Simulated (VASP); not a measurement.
These are LDA (Ceperley-Alder, Perdew-Zunger), VASP's LDA PAW potentials (set 64) (plane waves; VASP) values and carry that method's errors.

A VASP calculation is set up with these files.

### INCAR
```
ALGO = Normal
ICHARG = 11
NELM = 100   # most electronic steps
SYSTEM = Ti
ISMEAR = 0   # Gaussian
LASPH = .TRUE.   # aspherical one-centre terms
LMAXMIX = 4   # l cut-off of mixed one-centre charges
LORBIT = 11
PREC = Accurate
SIGMA = 0.05   # width (eV)
LCHARG = .FALSE.
LWAVE = .FALSE.
LREAL = .FALSE.
EDIFF = 1E-7   # SCF stop (eV)
ENCUT = 400
```

**POSCAR**
```
Ti
2.8497710
  0.4999999071  -0.8660252614   0.0000000000
  0.4999999071   0.8660252614   0.0000000000
  0.0000000000   0.0000000000   1.5946728013
Ti
2
Cart
  0.4999999071   0.2886756645   0.3986682003
  0.4999999071  -0.2886756645   1.1960046009
```

**KPOINTS**
```
k-points along high-symmetry lines
10
Line-mode
Reciprocal
  0.000000   0.000000   0.000000 ! GAMMA
 -0.000000   0.500000   0.000000 ! M

 -0.000000   0.500000   0.000000 ! M
 -0.333333   0.666667   0.000000 ! K

 -0.333333   0.666667   0.000000 ! K
  0.000000   0.000000   0.000000 ! GAMMA

  0.000000   0.000000   0.000000 ! GAMMA
  0.000000   0.000000   0.500000 ! A

  0.000000   0.000000   0.500000 ! A
 -0.000000   0.500000   0.500000 ! L

 -0.000000   0.500000   0.500000 ! L
 -0.333333   0.666667   0.500000 ! H

 -0.333333   0.666667   0.500000 ! H
  0.000000   0.000000   0.500000 ! A

 -0.000000   0.500000   0.500000 ! L
 -0.000000   0.500000   0.000000 ! M

 -0.333333   0.666667   0.500000 ! H
 -0.333333   0.666667   0.000000 ! K
```

POTCAR, in this order: Ti_sv (LDA.64 set). Program: vasp_std. Read from the step before: CHGCAR.

Output of the run:

### OUTCAR
```
 ion  position               nearest neighbor table
   1  0.333  0.667  0.250-   2 2.81   2 2.81   2 2.81   2 2.81   2 2.81   2 2.81
   2  0.667  0.333  0.750-   1 2.81   1 2.81   1 2.81   1 2.81   1 2.81   1 2.81
  LATTYP: Found a hexagonal cell.
 ALAT       =     2.8497705161
 C/A-ratio  =     1.5946730720
 Subroutine PRICEL returns:
 Original cell was already a primitive cell.
 Subroutine GETGRP returns: Found 24 space group operations
The static configuration has the point symmetry D_3d.
 The point group associated with its full space group is D_6h.
The dynamic configuration has the point symmetry D_3d.
 Subroutine INISYM returns: Found 24 space group operations
   k-points           NKPTS =     90   k-points in BZ     NKDIM =     90   number of bands    NBANDS=     16
   number of dos      NEDOS =    301   number of ions     NIONS =      2
   total plane-waves  NPLWV =  12000
   dimension x,y,z NGX =    20 NGY =   20 NGZ =   30
   dimension x,y,z NGXF=    40 NGYF=   40 NGZF=   60
   ions per type =               2
   PREC   = accura    normal or accurate (medium, high low for compatibility)
   ISTART =      0    job   : 0-new  1-cont  2-samecut
   ICHARG =     11    charge: 1-file 2-atom 10-const
   ISPIN  =      1    spin polarized calculation?
   LNONCOLLINEAR =      F non collinear calculations
   LSORBIT =      F    spin-orbit coupling
   INIWAV =      1    electr: 0-lowe 1-rand  2-diag
   ENCUT  =  400.0 eV  29.40 Ry    5.42 a.u.   4.65  4.65  7.41*2*pi/ulx,y,z
   NELM   =    100;   NELMIN=  2; NELMDL= -5     # of ELM steps
   EDIFF  = 0.1E-06   stopping-criterion for ELM
   LREAL  =      F    real-space projection
   NLSPLINE    = F    spline interpolate recip. space projectors
   LMAXMIX     =    4 max onsite mixed and CHGCAR
   VOSKOWN=      0    Vosko Wilk Nusair interpolation
   EDIFFG = 0.1E-05   stopping-criterion for IOM
   NSW    =      0    number of steps for IOM
   NBLOCK =      1;   KBLOCK =      1    inner block; outer block
   IBRION =     -1    ionic relax: 0-MD 1-quasi-New 2-CG
   NFREE  =      0    steps in history (QN), initial steepest desc. (CG)
   ISIF   =      2    stress and relaxation
   ISYM   =      2    0-nonsym 1-usesym 2-fastsym
   TEIN   =    0.0    initial temperature
   TEBEG  =    0.0;   TEEND  =   0.0 temperature during run
   SMASS  =  -3.00    Nose mass-parameter (am)
   PSTRESS=    0.0 pullay stress
   NELECT =      24.0000    total number of electrons
   EFERMI =   0.00;   METHOD = LEGACY
   ISMEAR =     0;   SIGMA  =   0.05  broadening in eV -4-tet -1-fermi 0-gaus
   IALGO  =     38    algorithm
   LDIAG  =      T    sub-space diagonalisation (order eigenvalues)
   IMIX   =      4    mixing-type and parameters
     AMIX     =   0.40;   BMIX     =  1.00
     AMIX_MAG =   1.60;   BMIX_MAG =  1.00
     AMIN     =   0.10
   GGA     = CA    functional components
   VOSKOWN =     0    Vosko Wilk Nusair interpolation
   LHFCALC =     F    Hartree Fock is set to
   LHFONE  =     F    Hartree Fock one center treatment
   AEXX    =    0.0000 exact exchange contribution
   IVDW    =     0    specifies the selected vdW correction
   LEPSILON=     F    determine dielectric tensor
   LRPA    =     F    only Hartree local field effects (RPA)
  energy-cutoff  :      400.00
  volume of cell :       31.96
      direct lattice vectors                 reciprocal lattice vectors
     1.424885235 -2.467973675  0.000000000     0.350905454 -0.202595354  0.000000000
     1.424885235  2.467973675  0.000000000     0.350905454  0.202595354  0.000000000
     0.000000000  0.000000000  4.544452303     0.000000000  0.000000000  0.220048519
 k-point     1 :   0.0000 0.0000 0.0000  plane waves:     579
 k-point     2 :   0.0000 0.0556 0.0000  plane waves:     584
 k-point     3 :   0.0000 0.1111 0.0000  plane waves:     584
 k-point     4 :   0.0000 0.1667 0.0000  plane waves:     586
 k-point     5 :   0.0000 0.2222 0.0000  plane waves:     586
 k-point     6 :   0.0000 0.2778 0.0000  plane waves:     582
 k-point     7 :   0.0000 0.3333 0.0000  plane waves:     590
 k-point     8 :   0.0000 0.3889 0.0000  plane waves:     580
...
```

**OSZICAR**
```
       N       E                     dE             d eps       ncg     rms          rms(c)
DAV:   1     0.227663850806E+03    0.22766E+03   -0.12230E+04  2880   0.164E+03
DAV:   2     0.113479489084E+02   -0.21632E+03   -0.21477E+03  2976   0.456E+02
DAV:   3    -0.160445568481E+02   -0.27393E+02   -0.27097E+02  5648   0.129E+02
DAV:   4    -0.171233721413E+02   -0.10788E+01   -0.10788E+01  2928   0.268E+01
DAV:   5    -0.171816717234E+02   -0.58300E-01   -0.58299E-01  4552   0.427E+00
DAV:   6    -0.171820322575E+02   -0.36053E-03   -0.36053E-03  3048   0.423E-01
DAV:   7    -0.171820437674E+02   -0.11510E-04   -0.11510E-04  4808   0.670E-02
DAV:   8    -0.171820439855E+02   -0.21810E-06   -0.21818E-06  3016   0.713E-03
DAV:   9    -0.171820439988E+02   -0.13307E-07   -0.12683E-07  2728   0.143E-03
   1 F= -.17182044E+02 E0= -.17179957E+02  d E =-.417391E-02
```

**OUTCAR**
```
 val. band max:        9.0737152519   @ k =  -0.3333   0.6667   0.2222

 cond. band min:       9.1169041801   @ k =  -0.2593   0.5185   0.0000



 k-point     1 :       0.0000    0.0000    0.0000
  band No.  band energies     occupation
      1     -47.0223      2.00000
      2     -46.8236      2.00000
      3     -24.1134      2.00000
      4     -23.2559      2.00000
      5     -23.2559      2.00000
      6     -23.1721      2.00000
      7     -23.1274      2.00000
      8     -23.1274      2.00000
      9       2.7305      2.00000
     10       6.1243      2.00000
     11       9.8024      0.00000
     12       9.8024      0.00000
     13       9.8846      0.00000
     14      10.0724      0.00000
     15      10.3524      0.00000
     16      10.3525      0.00000

 k-point     2 :       0.0000    0.0556    0.0000
  band No.  band energies     occupation
      1     -47.0180      2.00000
      2     -46.8218      2.00000
      3     -24.1042      2.00000
      4     -23.2755      2.00000
      5     -23.2624      2.00000
      6     -23.1757      2.00000
      7     -23.1478      2.00000
      8     -23.1299      2.00000
      9       2.8244      2.00000
     10       6.2009      2.00000
     11       9.5821      0.00000
     12       9.8516      0.00000
     13       9.8718      0.00000
     14      10.0654      0.00000
     15      10.3015      0.00000
     16      10.4144      0.00000

 k-point     3 :       0.0000    0.1111    0.0000
  band No.  band energies     occupation
      1     -47.0046      2.00000
      2     -46.8165      2.00000
      3     -24.0773      2.00000
      4     -23.3319      2.00000
      5     -23.2806      2.00000
      6     -23.2057      2.00000
      7     -23.1868      2.00000
      8     -23.1374      2.00000
      9       3.1031      2.00000
     10       6.4167      2.00000
     11       9.2715      0.00000
     12       9.3535      0.00000
     13      10.0762      0.00000
     14      10.1301      0.00000
...
```

Ti is a metal: bands cross the Fermi level along the path. The "val. band max" and "cond. band min" in the output are only the nearest levels below and above it at the sampled k-points, and the space between them is no band gap.

The density is held fixed in this step, so its total energy and stress have no physical meaning.

The compound is Ti in the hcp structure. It was relaxed first, which changed the volume by -9 %.
